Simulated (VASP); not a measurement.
# GaN: GW quasiparticle gap, part 2 of 4

How does the gap of GaN change from the starting functional to GW? The cell is of the wurtzite type, one of the forms listed for this formula. The start is a cell from a database of measured crystal structures.

VASP 6.6.1, plane waves and PAW; the level of theory is named at each step.

So far. Step 2 (Ground state): The cell has a gap of 1.97 eV on mesh and path and a pressure of +5.7 GPa, which holds the misfit of the given cell and coordinates with this functional, and any error of cutoff, mesh and data sets. Spin-orbit coupling is left out, which can shift or reorder these edges. Forces of up to 0.14 eV/Å remain in these settings.

The database entry behind the starting cell differs from later determinations by our own check (about 0.3 % short, ideal inner coordinate), so it need not match the best structure at ambient conditions.

### 3. Empty bands

Level of this step: PBE; plane waves and PAW (Ga_d_GW, N_GW) (VASP).

The next step needs empty bands that the ground-state run didn't converge, so the Hamiltonian is diagonalised exactly for NBANDS bands, in a single step. LOPTICS writes the k-derivatives of the orbitals (WAVEDER), which give the long-wavelength limit of the screening.

The input, INCAR:

```
SYSTEM = GaN
PREC = Accurate
ENCUT = 450
ISMEAR = 0
SIGMA = 0.01
LREAL = .FALSE.
GGA = PE
NBANDS = 104
ALGO = Exact
NELM = 1
LWAVE = .TRUE.
LCHARG = .FALSE.
LOPTICS = .TRUE.
NEDOS = 1000
CSHIFT = 0.1
```

The input, POSCAR:

```
GaN
1.0
    3.1800000000      0.0000000000      0.0000000000
   -1.5900000000      2.7539607840      0.0000000000
    0.0000000000      0.0000000000      5.1660000000
Ga N
2 2
Direct
    0.3333333333      0.6666666667      0.0000000000
    0.6666666667      0.3333333333      0.5000000000
    0.3333333333      0.6666666667      0.3750000000
    0.6666666667      0.3333333333      0.8750000000
```

The input, KPOINTS:

```
Automatic mesh
0
Gamma
6 6 4
0 0 0
```

Potentials, in the order of the species: Ga_d_GW and N_GW (PBE family, release 64).

Launch:

```bash
$ mpirun -np 8 vasp_std
```

The log of the run:

```text
[banner, memory and clock lines left out]
running    8 mpi-ranks, on    1 nodes
 distrk:  each k-point on    8 cores,    1 groups
 distr:  one band on    1 cores,    8 groups

 POSCAR found type information on POSCAR GaN
 POSCAR found :  2 types and       4 ions
 [... a notice as in an earlier step ...]

 LDA part: xc-table for (Slater+PW92), standard interpolation
 found WAVECAR, reading the header
  number of bands has changed, file:    24 present:   104
  trying to continue reading WAVECAR, but it might fail
 POSCAR, INCAR and KPOINTS ok, starting setup
 FFT: planning ... GRIDC
 FFT: planning ... GRID_SOFT
 FFT: planning ... GRID
 reading WAVECAR
 random initialization beyond band           24
 the WAVECAR file was read successfully
 initial charge from wavefunction
 entering main loop
       N       E                     dE             d eps       ncg     rms          rms(c)
DIA:   1    -0.242526220196E+02   -0.24253E+02    0.00000E+00     0   0.000E+00
   1 F= -.24252622E+02 E0= -.24252622E+02  d E =-.115772E-52
 writing wavefunctions
 optical routines
 imaginary and real dielectric function
 recalculating local potential from charge density
 direction            1
 direction            2
 direction            3
```

Elapsed: 10 s, on 8 MPI ranks of AMD EPYC 7R43, shared host; peak memory 1.1 GiB; 78 s of CPU time.

Parts of OUTCAR (step 3):

```text
 Found     21 irreducible k-points:

   k-points           NKPTS =     21   k-points in BZ     NKDIM =     21   number of bands    NBANDS=    104

   NELECT =      36.0000    total number of electrons

 E-fermi :   5.3511

 k-point     1 :       0.0000    0.0000    0.0000
  band No.  band energies     occupation
    ...
     14       4.1848      2.00000
     15       4.1848      2.00000
     16       5.1853      2.00000
     17       5.2451      2.00000
     18       5.2451      2.00000
     19       7.2155      0.00000
     20       9.5431      0.00000
     21      14.5038      0.00000
     22      15.1550      0.00000
     23      15.1550      0.00000
    ...

 k-point     2 :       0.1667    0.0000    0.0000
  band No.  band energies     occupation
    ...
     14       2.4952      2.00000
     15       3.5241      2.00000
     16       3.6702      2.00000
     17       4.8933      2.00000
     18       5.0060      2.00000
     19       8.7344      0.00000
     20      10.8222      0.00000
     21      13.4271      0.00000
     22      14.2043      0.00000
     23      15.7357      0.00000
    ...

  Total        1.4090234      1.4090234      2.0198892      0.0000000      0.0000000     -0.0000000
  in kB       49.8987339     49.8987339     71.5317511      0.0000000      0.0000000     -0.0000000
  external PRESSURE =      57.1097396 kB  Pullay stress =       0.0000000 kB

 POSITION                                       TOTAL-FORCE (eV/Angst)
 -----------------------------------------------------------------------------------
     -0.00000      1.83597      0.00000         0.000000      0.000000     -0.135156
      1.59000      0.91799      2.58300        -0.000000     -0.000000     -0.135156
     -0.00000      1.83597      1.93725        -0.000000      0.000000      0.135156
      1.59000      0.91799      4.52025        -0.000000      0.000000      0.135156
 -----------------------------------------------------------------------------------
    total drift:                               -0.000000      0.000000      0.000348

  FREE ENERGIE OF THE ION-ELECTRON SYSTEM (eV)
  ---------------------------------------------------
  free  energy   TOTEN  =       -24.2526220196 eV

  energy  without entropy=      -24.2526220196  energy(sigma->0) =      -24.25262202

 plasma frequency squared (from intraband transitions) (eV^2)
  --------------------------------------------------------------------------------------
       0.000       0.000       0.000
       0.000       0.000       0.000
       0.000       0.000       0.000

[... 12 parts as in an earlier step ...]

[... 1 further part left out ...]
```

The gap is read on the k-mesh alone, so it is an upper bound where the band edges lie off the mesh.

A gap read on the k-mesh alone can miss the band edges.

This step gave:

```yaml
gap_on_the_k_mesh: 1.970 eV
least_direct_gap_on_the_k_mesh: 1.970 eV
```

WAVECAR now holds 104 bands for 36 electrons. Its independent-particle dielectric tensor has xx, yy, zz = 6.3, 6.3, 6.2 on this mesh, which isn't tested for convergence in mesh or bands and lacks local fields.

### 4. G0W0, ENCUTGW 100, bands in the sums 104

This step: G0W0 on PBE; plane waves and PAW (Ga_d_GW, N_GW) (VASP 6.6.1).

One pass of GW corrects the levels to first order, with G and W from the starting orbitals.

The input, INCAR:

```
SYSTEM = GaN
PREC = Accurate
ENCUT = 450
ISMEAR = 0
SIGMA = 0.01
LREAL = .FALSE.
GGA = PE
NBANDS = 104
ALGO = EVGW0
NELMGW = 1
ENCUTGW = 100
NOMEGA = 48
PRECFOCK = Fast
NBANDSGW = 32
LWAVE = .FALSE.
LCHARG = .FALSE.
```

POSCAR is that of step 3.

KPOINTS is that of step 3.

Launch:

```bash
$ mpirun -np 8 vasp_std
```

The log of the run:

```text
[banner, memory and clock lines left out]
running    8 mpi-ranks, on    1 nodes
 distrk:  each k-point on    8 cores,    1 groups
 distr:  one band on    1 cores,    8 groups

 POSCAR found type information on POSCAR GaN
 POSCAR found :  2 types and       4 ions
 [... a notice as in an earlier step ...]

|                                                                             |
|           W    W    AA    RRRRR   N    N  II  N    N   GGGG   !!!           |
|           W    W   A  A   R    R  NN   N  II  NN   N  G    G  !!!           |
|           W    W  A    A  R    R  N N  N  II  N N  N  G       !!!           |
|           W WW W  AAAAAA  RRRRR   N  N N  II  N  N N  G  GGG   !            |
|           WW  WW  A    A  R   R   N   NN  II  N   NN  G    G                |
|           W    W  A    A  R    R  N    N  II  N    N   GGGG   !!!           |
|                                                                             |
|     The default for ENCUTGWSOFT is different in this version of VASP.       |
|     please manually set ENCUTGWSOFT =100 in the INCAR file.                 |
|                                                                             |

 LDA part: xc-table for (Slater+PW92), standard interpolation
 found WAVECAR, reading the header
 POSCAR, INCAR and KPOINTS ok, starting setup
 FFT: planning ... GRIDC
 FFT: planning ... GRID_SOFT
 FFT: planning ... GRID
 reading WAVECAR
 the WAVECAR file was read successfully
 initial charge from wavefunction
 available memory per node:     94.33 GB, setting MAXMEM to     96594

 The Fermi energy was updated, please check that it is located mid-gap
 values below the HOMO (VB) or above the LUMO (CB) will cause erroneous energies
 E-fermi :   6.2303

 calculate exact exchange contribution
 the WAVEDER file was read successfully
energies w=
    0.000    0.000    0.706    0.000    1.410    0.000    2.107    0.000
    2.797    0.000    3.477    0.000    4.146    0.000    4.802    0.000
    5.447    0.000    6.080    0.000    6.701    0.000    7.312    0.000
    7.915    0.000    8.510    0.000    9.100    0.000    9.687    0.000
   10.273    0.000   10.860    0.000   11.450    0.000   12.048    0.000
   12.654    0.000   13.274    0.000   13.910    0.000   14.567    0.000
   15.249    0.000   15.961    0.000   16.709    0.000   17.501    0.000
   18.345    0.000   19.251    0.000   20.230    0.000   21.298    0.000
   22.473    0.000   23.778    0.000   25.244    0.000   26.907    0.000
   28.818    0.000   31.045    0.000   33.682    0.000   36.860    0.000
   40.774    0.000   45.718    0.000   52.162    0.000   60.909    0.000
   73.444    0.000   92.864    0.000  126.865    0.000  201.369    0.000
 responsefunction array rank=     120
 LDA part: xc-table for (Slater+PW92), standard interpolation

 min. memory requirement per mpi rank    181.0 MB, per node   1447.7 MB

 allocating   6 responsefunctions rank=   120
 shmem allocating  48 responsefunctions rank=   120
 response function shared by NCSHMEM nodes    1
 Doing            6  frequencies on each core in blocks of           48
NQ=   1    0.0000    0.0000    0.0000,
|.........|.........|.........|.........|.........|.........|.........|.........
 performed        585000 updates of chi_q(r,r)
 total number of BLAS operations         45.92 Gflops
NQ=   2    0.1667    0.0000    0.0000,
|.........|.........|.........|.........|.........|.........|.........|.........
 performed       1629000 updates of chi_q(r,r)
 total number of BLAS operations        138.07 Gflops
NQ=   3    0.3333    0.0000    0.0000,
|.........|.........|.........|.........|.........|.........|.........|.........
 performed       2673000 updates of chi_q(r,r)
 total number of BLAS operations        221.66 Gflops
NQ=   4    0.5000    0.0000    0.0000,
|.........|.........|.........|.........|.........|.........|.........|.........
 performed       3478000 updates of chi_q(r,r)
 total number of BLAS operations        294.04 Gflops
NQ=   5    0.1667    0.1667    0.0000,
|.........|.........|.........|.........|.........|.........|.........|.........
 performed       4562000 updates of chi_q(r,r)
 total number of BLAS operations        375.70 Gflops
NQ=   6    0.3333    0.1667    0.0000,
|.........|.........|.........|.........|.........|.........|.........|.........
 performed       5806000 updates of chi_q(r,r)
 total number of BLAS operations        481.33 Gflops
NQ=   7    0.3333    0.3333    0.0000,
|.........|.........|.........|.........|.........|.........|.........|.........
 performed       6504000 updates of chi_q(r,r)
 total number of BLAS operations        546.53 Gflops
NQ=   8    0.0000    0.0000    0.2500,
|.........|.........|.........|.........|.........|.........|.........|.........
 performed       7136000 updates of chi_q(r,r)
 total number of BLAS operations        607.72 Gflops
NQ=   9    0.1667    0.0000    0.2500,
|.........|.........|.........|.........|.........|.........|.........|.........
 performed       8300000 updates of chi_q(r,r)
 total number of BLAS operations        712.41 Gflops
NQ=  10    0.3333    0.0000    0.2500,
|.........|.........|.........|.........|.........|.........|.........|.........
 performed       9464000 updates of chi_q(r,r)
 total number of BLAS operations        811.26 Gflops
NQ=  11    0.5000    0.0000    0.2500,
|.........|.........|.........|.........|.........|.........|.........|.........
 performed      10389000 updates of chi_q(r,r)
 total number of BLAS operations        885.27 Gflops
NQ=  12    0.1667    0.1667    0.2500,
|.........|.........|.........|.........|.........|.........|.........|.........
 performed      11633000 updates of chi_q(r,r)
 total number of BLAS operations        988.85 Gflops
NQ=  13    0.3333    0.1667    0.2500,
|.........|.........|.........|.........|.........|.........|.........|.........
 performed      13037000 updates of chi_q(r,r)
 total number of BLAS operations       1105.73 Gflops
NQ=  14    0.3333    0.3333    0.2500,
|.........|.........|.........|.........|.........|.........|.........|.........
 performed      13802000 updates of chi_q(r,r)
 total number of BLAS operations       1165.74 Gflops
NQ=  15    0.0000    0.0000    0.5000,
|.........|.........|.........|.........|.........|.........|.........|.........
 performed      14387000 updates of chi_q(r,r)
 total number of BLAS operations       1228.78 Gflops
NQ=  16    0.1667    0.0000    0.5000,
|.........|.........|.........|.........|.........|.........|.........|.........
 performed      15431000 updates of chi_q(r,r)
 total number of BLAS operations       1329.92 Gflops
NQ=  17    0.3333    0.0000    0.5000,
|.........|.........|.........|.........|.........|.........|.........|.........
 performed      16475000 updates of chi_q(r,r)
 total number of BLAS operations       1420.33 Gflops
NQ=  18    0.5000    0.0000    0.5000,
|.........|.........|.........|.........|.........|.........|.........|.........
 performed      17280000 updates of chi_q(r,r)
 total number of BLAS operations       1484.75 Gflops
NQ=  19    0.1667    0.1667    0.5000,
|.........|.........|.........|.........|.........|.........|.........|.........
 performed      18364000 updates of chi_q(r,r)
 total number of BLAS operations       1575.04 Gflops
NQ=  20    0.3333    0.1667    0.5000,
|.........|.........|.........|.........|.........|.........|.........|.........
 performed      19608000 updates of chi_q(r,r)
 total number of BLAS operations       1674.61 Gflops
NQ=  21    0.3333    0.3333    0.5000,
|.........|.........|.........|.........|.........|.........|.........|.........
 performed      20306000 updates of chi_q(r,r)
 total number of BLAS operations       1739.81 Gflops
 resolving degeneracies of screened two electron integrals

 calculate QP shifts <psi_nk| G(iteration)W_0 |psi_nk>: iteration 1
 entering main loop
```

Elapsed: 3.6 min, on 8 MPI ranks; peak memory 1.5 GiB; 29 min of CPU time.

OUTCAR, selected parts (step 4):

```text
 Found     21 irreducible k-points:

   k-points           NKPTS =     21   k-points in BZ     NKDIM =    144   number of bands    NBANDS=    104

   NELECT =      36.0000    total number of electrons

 E-fermi :   6.2303

 QP shifts <psi_nk| G(iteration)W_0 |psi_nk>: iteration 1
 for sc-GW calculations column KS-energies equals QP-energies in previous step
 and V_xc(KS)=  KS-energies - (<T + V_ion + V_H > + <T+V_H+V_ion>^1  + <V_x>^1)
 k-point   1 :       0.0000    0.0000    0.0000
  band No.  KS-energies  QP-energies   sigma(KS)   V_xc(KS)     V^pw_x(r,r')   Z            occupation Imag(sigma)
    ...
     15       4.1848       3.7064     -17.4751     -16.8512     -20.8415       0.7668       2.0000       0.0837
     16       5.1853       4.8603     -18.1332     -17.7131     -21.2685       0.7736       2.0000       0.0734
     17       5.2451       4.8945     -18.2359     -17.7822     -21.4232       0.7727       2.0000       0.0744
     18       5.2451       4.8945     -18.2359     -17.7822     -21.4232       0.7727       2.0000       0.0744
     19       7.2155       8.0233     -12.4250     -13.4285      -9.1263       0.8050       0.0000      -0.0622
     20       9.5431      10.4728     -11.4227     -12.5739      -7.4030       0.8076       0.0000      -0.0789
     21      14.5038      15.6842     -12.9650     -14.5351      -7.7269       0.7518       0.0000      -0.1637
     22      15.1550      16.0065     -10.1930     -11.2606      -5.3334       0.7976       0.0000      -0.1247
    ...

 k-point   2 :       0.1667    0.0000    0.0000
  band No.  KS-energies  QP-energies   sigma(KS)   V_xc(KS)     V^pw_x(r,r')   Z            occupation Imag(sigma)
    ...
     15       3.5241       3.0087     -17.0440     -16.3731     -20.2476       0.7681       2.0000       0.0867
     16       3.6702       3.1291     -17.0571     -16.3506     -20.4807       0.7660       2.0000       0.0890
     17       4.8933       4.5266     -17.8891     -17.4138     -21.0824       0.7716       2.0000       0.0761
     18       5.0060       4.6275     -18.0545     -17.5638     -21.2861       0.7714       2.0000       0.0763
     19       8.7344       9.6539     -13.2193     -14.3777      -9.8816       0.7938       0.0000      -0.0672
     20      10.8222      11.8877     -11.9821     -13.3176      -7.8071       0.7978       0.0000      -0.0878
     21      13.4271      14.3427     -11.0120     -12.1754      -6.2834       0.7869       0.0000      -0.1181
     22      14.2043      15.1163     -11.6250     -12.7988      -6.7785       0.7770       0.0000      -0.1342
    ...

 k-point   3 :       0.3333    0.0000    0.0000
  band No.  KS-energies  QP-energies   sigma(KS)   V_xc(KS)     V^pw_x(r,r')   Z            occupation Imag(sigma)
    ...
     15       1.3346       0.5965     -16.3411     -15.3575     -20.2450       0.7505       2.0000       0.1324
     16       2.8293       2.2147     -16.4608     -15.6516     -20.0072       0.7594       2.0000       0.1000
     17       3.9366       3.4377     -16.9916     -16.3426     -20.2667       0.7687       2.0000       0.0843
     18       4.5029       4.0658     -17.6776     -17.1092     -20.9942       0.7691       2.0000       0.0809
     19      10.1562      11.0308     -11.9156     -13.0124      -7.9132       0.7973       0.0000      -0.0851
     20      11.0154      11.9171     -11.1118     -12.2309      -6.8823       0.8057       0.0000      -0.0881
     21      11.9810      12.7727     -11.4100     -12.4106      -7.1041       0.7913       0.0000      -0.1017
     22      13.7320      14.9704     -12.6566     -14.2661      -7.7997       0.7695       0.0000      -0.1309
    ...

[... 8 parts as in an earlier step ...]

[... 5 further parts left out ...]
```

This step gave:

```yaml
quasiparticle_gap_on_the_mesh: 3.129 eV
smallest_direct_quasiparticle_gap_on_the_mesh: 3.129 eV
gap_of_the_starting_orbitals_on_the_mesh: 1.970 eV
```

GW takes the gap from 1.970 to 3.129 eV. Spin-orbit coupling is left out. The value holds for 104 bands, ENCUTGW = 100 eV and this mesh, and isn't shown to be converged in them.

### 5. Empty bands

This step: PBE; plane waves and PAW (Ga_d_GW, N_GW) (VASP 6.6.1).

The empty bands are made again, for the run that follows.

The input, INCAR:

```
SYSTEM = GaN
PREC = Accurate
ENCUT = 450
ISMEAR = 0
SIGMA = 0.01
LREAL = .FALSE.
GGA = PE
NBANDS = 176
ALGO = Exact
NELM = 1
LWAVE = .TRUE.
LCHARG = .FALSE.
LOPTICS = .TRUE.
NEDOS = 1000
CSHIFT = 0.1
```

POSCAR is that of step 4.

KPOINTS is that of step 4.

Launch:

```bash
$ mpirun -np 8 vasp_std
```

The log of the run:

```text
[banner, memory and clock lines left out]
running    8 mpi-ranks, on    1 nodes
[...]
[... a notice as in an earlier step ...]

 LDA part: xc-table for (Slater+PW92), standard interpolation
 found WAVECAR, reading the header
  number of bands has changed, file:    24 present:   176
  trying to continue reading WAVECAR, but it might fail
 POSCAR, INCAR and KPOINTS ok, starting setup
[...]
reading WAVECAR
 random initialization beyond band           24
 the WAVECAR file was read successfully
 initial charge from wavefunction
 entering main loop
       N       E                     dE             d eps       ncg     rms          rms(c)
[... 1 cycle as in an earlier step ...]
   1 F= -.24252622E+02 E0= -.24252622E+02  d E =-.116138E-42
 writing wavefunctions
 optical routines
 imaginary and real dielectric function
 recalculating local potential from charge density
 direction            1
 direction            2
 direction            3
```

Run time: 11 s. Hardware: 8 MPI ranks; peak memory 1.2 GiB.

OUTCAR, selected parts (step 5):

```text
  Total        1.4090235      1.4090235      2.0198892      0.0000000      0.0000000     -0.0000000
  in kB       49.8987344     49.8987344     71.5317515      0.0000000      0.0000000     -0.0000000
  external PRESSURE =      57.1097401 kB  Pullay stress =       0.0000000 kB

 POSITION                                       TOTAL-FORCE (eV/Angst)
 -----------------------------------------------------------------------------------
     -0.00000      1.83597      0.00000         0.000000      0.000000     -0.135156
      1.59000      0.91799      2.58300         0.000000      0.000000     -0.135156
     -0.00000      1.83597      1.93725        -0.000000      0.000000      0.135156
      1.59000      0.91799      4.52025        -0.000000     -0.000000      0.135156
 -----------------------------------------------------------------------------------
    total drift:                               -0.000000      0.000000      0.000348

[... 3 parts as in an earlier step ...]

[... 2 further parts left out ...]
[key lines of the parts left out:]
E-fermi :   5.3396
```

WAVECAR now holds 176 bands for 36 electrons.

(Part 2 of 4 ends here.)

[Lines on the potential files, build, host, timing and source positions are cut from VASP's logs without a mark.]

[Logs are printed without paths, hosts, clocks, repeated set-up lines and the standing remarks that a program may print on its own settings, such as how far it seeks lower states.]

[Hosts, paths, dates, database ids (printed as entryN), source tags and the programs' standing remarks are cut or masked in the printed files.]

[Pressures printed for these runs are not shown converged in the cutoff: they can be off by several GPa and have the wrong sign.]

[In band tables of VASP the shares of atoms and orbitals are scaled to a sum of 1 inside the atoms' spheres.]
